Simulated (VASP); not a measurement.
Here is the system:

```yaml
crystal:
  lattice:
    - [2.50096, -2.47625, 0.00313]
    - [2.50096, 2.47625, 0.00313]
    - [-1.86151, 0.00000, 5.20493]
  atoms:
    - { symbol: Na, position: [0.32459, 0.32459, 0.69035] }
    - { symbol: Na, position: [0.67541, 0.67541, 0.30965] }
    - { symbol: C, position: [0.00000, 0.00000, 0.00000] }
    - { symbol: N, position: [0.15682, 0.15682, 0.22824] }
    - { symbol: N, position: [0.84318, 0.84318, 0.77176] }
```

Method: PBEsol GGA, VASP's PBE PAW potentials (set 64) (plane waves; VASP 6.6.1). Run with 520 eV cut-off, Gaussian smearing of 0.050 eV, potentials Na_pv C N.

Q: What does the run give for the band gap (along the path) with the smallest direct gap where there is one?

A: 
```json
{
 "band gap (along the path)": "3.04 eV",
 "smallest direct gap (along the path)": "3.22 eV"
}
```

Total energies compare only between runs with the same potentials, cut-off and functional.

The structure comes from a computed database's Na2CN2 entry (C2/m); how it stands against other phases isn't given here. It was relaxed first.
